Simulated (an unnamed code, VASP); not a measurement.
# ZnO (honeycomb ZnO, 1 layer): VASP beside the unnamed code, part 2 of 2

Wanted: the spread between two codes on one cell, functional and k mesh. The structure shown is the end of the unnamed-code relaxation below.

VASP 6.6.1 and the unnamed code.

So far: Starting point; the unnamed code: relaxation, PBE.

### Step 3. VASP: single point, PBE

Level of this step: PBE; plane waves and PAW (O, Zn) (VASP).

The same cell, functional, mesh and smearing now go to VASP, with its own data sets.

Lines of VASP's logs that name or quote its potential files are left out.

Contents of INCAR:

```
SYSTEM = ZnO
PREC = Accurate
ENCUT = 600
EDIFF = 1E-06
NELM = 120
ISMEAR = -1
SIGMA = 0.05
LREAL = .FALSE.
ALGO = Normal
GGA = PE
NBANDS = 15
LORBIT = 11
LWAVE = .FALSE.
LCHARG = .FALSE.
ISIF = 2
LDIPOL = .TRUE.
IDIPOL = 3
DIPOL = 0.5 0.5 0.5
LVHAR = .TRUE.
LASPH = .TRUE.
GGA_COMPAT = .FALSE.
EFERMI = MIDGAP
NELMDL = -8
```

Contents of POSCAR:

```
ZnO
1.0
    3.2776490858      0.0000000000      0.0000000000
   -1.6388245429      2.8385273730      0.0000000000
    0.0000000000      0.0000000000     15.0000000000
O Zn
1 1
Direct
    0.6666666667      0.3333333333      0.4999999245
    0.3333333333      0.6666666667      0.5000000755
```

Contents of KPOINTS:

```
Automatic mesh
0
Gamma
12 12 1
0 0 0
```

Potentials, in the order of the species: O and Zn (PBE family, release 64).

Run with:

```sh
mpirun -np 1 vasp_std
```

Numbers of over 12 decimals in the logs are rounded to 6 here.

Output:

```text
[banner, memory and clock lines left out]
running    1 mpi-ranks, on    1 nodes
 distrk:  each k-point on    1 cores,    1 groups
 distr:  one band on    1 cores,    1 groups

 POSCAR found type information on POSCAR O Zn
 POSCAR found :  2 types and       2 ions
 LDA part: xc-table for (Slater+PW92), standard interpolation
 POSCAR, INCAR and KPOINTS ok, starting setup
 FFT: planning ... GRIDC
 FFT: planning ... GRID_SOFT
 FFT: planning ... GRID
 WAVECAR not read
 entering main loop
       N       E                     dE             d eps       ncg     rms          rms(c)
DAV:   1     0.127029902876E+03    0.12703E+03   -0.81715E+03   570   0.111E+03
DAV:   2     0.754731780374E+01   -0.11948E+03   -0.10988E+03   721   0.241E+02
DAV:   3    -0.102927524869E+02   -0.17840E+02   -0.17704E+02   629   0.974E+01
DAV:   4    -0.106169431822E+02   -0.32419E+00   -0.32406E+00   647   0.152E+01
DAV:   5    -0.106190661009E+02   -0.21229E-02   -0.21229E-02   717   0.118E+00
DAV:   6    -0.106190866141E+02   -0.20513E-04   -0.20513E-04   675   0.120E-01
DAV:   7    -0.106190869268E+02   -0.31266E-06   -0.31271E-06   693   0.143E-02
DAV:   8    -0.106190869339E+02   -0.70759E-08   -0.71340E-08   509   0.242E-03    0.114E+01
DAV:   9    -0.847521517951E+01    0.21439E+01   -0.68057E+00   875   0.626E+01    0.658E+00
DAV:  10    -0.851867051031E+01   -0.43455E-01   -0.12414E+00   570   0.137E+01    0.393E+00
DAV:  11    -0.850923883779E+01    0.94317E-02   -0.36963E-01   717   0.580E+00    0.114E+00
DAV:  12    -0.848053397558E+01    0.28705E-01   -0.89795E-02   820   0.460E+00    0.173E-01
DAV:  13    -0.848187377918E+01   -0.13398E-02   -0.15017E-02   626   0.946E-01    0.126E-01
DAV:  14    -0.848139513105E+01    0.47865E-03   -0.60298E-04   626   0.247E-01    0.545E-02
DAV:  15    -0.848112566906E+01    0.26946E-03   -0.37463E-04   734   0.395E-01    0.336E-02
DAV:  16    -0.848096353488E+01    0.16213E-03   -0.40439E-04   617   0.298E-01    0.281E-02
DAV:  17    -0.848094654663E+01    0.16988E-04   -0.86079E-05   770   0.148E-01    0.113E-02
DAV:  18    -0.848126543863E+01   -0.31889E-03   -0.39652E-05   626   0.408E-02    0.885E-03
DAV:  19    -0.848146589679E+01   -0.20046E-03   -0.45070E-05   626   0.518E-02    0.135E-02
DAV:  20    -0.848154164632E+01   -0.75750E-04   -0.13655E-05   599   0.320E-02    0.145E-03
DAV:  21    -0.848155907749E+01   -0.17431E-04   -0.13266E-06   510   0.114E-02    0.211E-03
DAV:  22    -0.848156639374E+01   -0.73163E-05   -0.46928E-07   471   0.932E-03    0.106E-03
DAV:  23    -0.848156851166E+01   -0.21179E-05   -0.19740E-07   446   0.290E-03    0.226E-04
DAV:  24    -0.848156918276E+01   -0.67110E-06   -0.38273E-08   446   0.189E-03
   1 F= -.84815692E+01 E0= -.84815692E+01  d E =-.250467E-08
```

From OUTCAR (step 3):

```text
ion  position               nearest neighbor table
   1  0.667  0.333  0.500-   2 1.89   2 1.89   2 1.89
   2  0.333  0.667  0.500-   1 1.89   1 1.89   1 1.89

  LATTYP: Found a hexagonal cell.
 ALAT       =     3.2776490858
 C/A-ratio  =     4.5764508669

 Subroutine GETGRP returns: Found 12 space group operations
 (whereof 12 operations were pure point group operations)

The static configuration has the point symmetry D_3h.

 Found     19 irreducible k-points:

   k-points           NKPTS =     19   k-points in BZ     NKDIM =     19   number of bands    NBANDS=     15

   dimension x,y,z NGX =    28 NGY =   28 NGZ =  120
   dimension x,y,z NGXF=    56 NGYF=   56 NGZF=  240

   ENCUT  =  600.0 eV  44.10 Ry    6.64 a.u.   6.55  6.55 29.96*2*pi/ulx,y,z

   NELECT =      18.0000    total number of electrons

 k-points in reciprocal lattice and weights: Automatic mesh
   0.00000000  0.00000000  0.00000000       0.007
   0.08333333  0.00000000  0.00000000       0.042
   0.16666667  0.00000000  0.00000000       0.042
   0.25000000  0.00000000  0.00000000       0.042
   0.33333333  0.00000000  0.00000000       0.042
   0.41666667  0.00000000  0.00000000       0.042
   0.50000000  0.00000000  0.00000000       0.021
   0.08333333  0.08333333  0.00000000       0.042
   0.16666667  0.08333333  0.00000000       0.083
[...]
0.33333333  0.25000000  0.00000000       0.083
   0.33333333  0.33333333  0.00000000       0.014

 dipolmoment           0.000000      0.000000      0.000002 electrons x Angstroem

 average (electrostatic) potential at core
       1 -78.2923       2 -41.4512

 E-fermi :  -3.2627

 k-point     1 :       0.0000    0.0000    0.0000
  band No.  band energies     occupation
    ...
      5      -8.8676      2.00000
      6      -8.8676      2.00000
      7      -6.6548      2.00000
      8      -4.1149      2.00000
      9      -4.1149      2.00000
     10      -2.4568      0.00000
     11       0.3701      0.00000
     12       0.9734      0.00000
     13       2.2887      0.00000
     14       2.5188      0.00000
    ...

 k-point     2 :       0.0833    0.0000    0.0000
  band No.  band energies     occupation
    ...
      5      -8.8966      2.00000
      6      -8.8703      2.00000
      7      -6.5373      2.00000
      8      -4.5151      2.00000
      9      -4.2337      2.00000
     10      -2.0600      0.00000
     11       0.4536      0.00000
     12       1.1140      0.00000
     13       2.4335      0.00000
     14       2.6101      0.00000
    ...

 k-point     3 :       0.1667    0.0000    0.0000
  band No.  band energies     occupation
    ...
      5      -8.8779      2.00000
      6      -8.8707      2.00000
      7      -6.2309      2.00000
      8      -5.2894      2.00000
      9      -4.5578      2.00000
     10      -1.2874      0.00000
     11       0.6933      0.00000
     12       1.5289      0.00000
     13       2.8591      0.00000
     14       2.8865      0.00000
    ...

  Total        0.2132703      0.2132703     -0.0463233      0.0000000     -0.0000000      0.0000000
  in kB        2.4484667      2.4484667     -0.5318184      0.0000000     -0.0000000      0.0000000
  external PRESSURE =       1.4550383 kB  Pullay stress =       0.0000000 kB

  energy-cutoff  :      600.00
  volume of cell :      139.56
      direct lattice vectors                 reciprocal lattice vectors
     3.277649086  0.000000000  0.000000000     0.305096724  0.176147676  0.000000000
    -1.638824543  2.838527373  0.000000000     0.000000000  0.352295352  0.000000000
     0.000000000  0.000000000 15.000000000     0.000000000  0.000000000  0.066666667

 POSITION                                       TOTAL-FORCE (eV/Angst)
 -----------------------------------------------------------------------------------
      1.63882      0.94618      7.50000         0.000000      0.000000      0.000000
     -0.00000      1.89235      7.50000        -0.000000      0.000000      0.000000
 -----------------------------------------------------------------------------------
    total drift:                               -0.000003      0.000002      0.001506

  FREE ENERGIE OF THE ION-ELECTRON SYSTEM (eV)
  ---------------------------------------------------
  free  energy   TOTEN  =        -8.4815691828 eV

  energy  without entropy=       -8.4815691803  energy(sigma->0) =       -8.48156918

 vacuum level on the upper side and lower side of the slab         1.080         1.080

 total charge
# of ion       s       p       d       tot
------------------------------------------
    1        1.540   3.456   0.000   4.996
    2        0.501   0.481   9.880  10.861
--------------------------------------------------
tot          2.041   3.937   9.880  15.857

[... 3 further parts left out ...]
```

### Step 4. Side by side

Known differences besides the potentials themselves: the cutoff is 420 eV in the unnamed code and 600 eV in VASP; the unnamed code's pressure holds a Pulay correction, VASP's none. Total energies have different zeros and are not compared.

Both answers:

```
              quantity  unnamed  VASP  difference
        pressure (GPa)    0.00   0.15       -0.15
gap on the k mesh (eV)   1.656  1.658      -0.002
```

A gap on the mesh is an upper bound, since the band edges may lie between its points. Where the cell holds vacuum, a pressure given here is an average over it and none of the material.

### Step 5. What came out

```yaml
difference_in_gap_on_the_k_mesh_single_point_pbe: -0.0018 eV
```

The difference in gap on the k mesh is -0.0018 eV (single point, PBE), within the 0.08 eV picked in this series as the mark of a large difference. How closely two codes agree says nothing of how well the functional describes the real material.

[Lines on the potential files, build, host, timing and source positions are cut from VASP's logs without a mark.]

[Logs are printed without paths, hosts, clocks, repeated set-up lines and the standing remarks that a program may print on its own settings, such as how far it seeks lower states.]

[Hosts, paths, dates, database ids (printed as entryN), source tags and the programs' standing remarks are cut or masked in the printed files.]

[VASP runs that did not converge can be left out without a line of their own.]
